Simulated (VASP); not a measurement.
Data:

```
MnSe
1.0
    0.00000     2.73429     2.73429
    2.73429     0.00000     2.73429
    2.73429     2.73429     0.00000
Mn Se
1 1
Direct
  0.00000   0.00000   0.00000
  0.50000   0.50000   0.50000
```

Computed with PBEsol GGA, VASP's PBE PAW potentials (set 64) (plane waves; VASP). Run with 300 eV cut-off, 10×10×10 Γ-centred mesh, Gaussian smearing of 0.20 eV, potentials Mn_pv Se.

At this cut-off the stress carries a Pulay error, which pulls relaxed volumes low. The run has a spin-polarised start and no Hubbard U; with one Mn per cell the order is ferromagnetic, whereas real rock-salt MnSe is an antiferromagnetic semiconductor. Other spin orders were not tried in this run.

### Question
What does the run give for the cell moment, energy per atom (σ→0), pressure, band gap (on the k-mesh) with the smallest direct gap where there is one?

### Answer

```yaml
band gap (on the k-mesh): none (metal, semimetal or under 0.01 eV)
cell_moment: 4.73 μB
energy per atom (σ→0): -6.981 eV/atom
pressure: -5.91 GPa
```

### Question
Give the moment on each site (PAW-sphere projection).

### Answer

| site | moment (μB) |
|---|---|
| Mn1 | 4.26 |
| Se2 | 0.10 |

Total energies compare only between runs with the same potentials, cut-off and functional.

The structure comes from a computed database's MnSe entry (Fm-3m); how it stands against other phases isn't given here. The cell was not relaxed at this level.
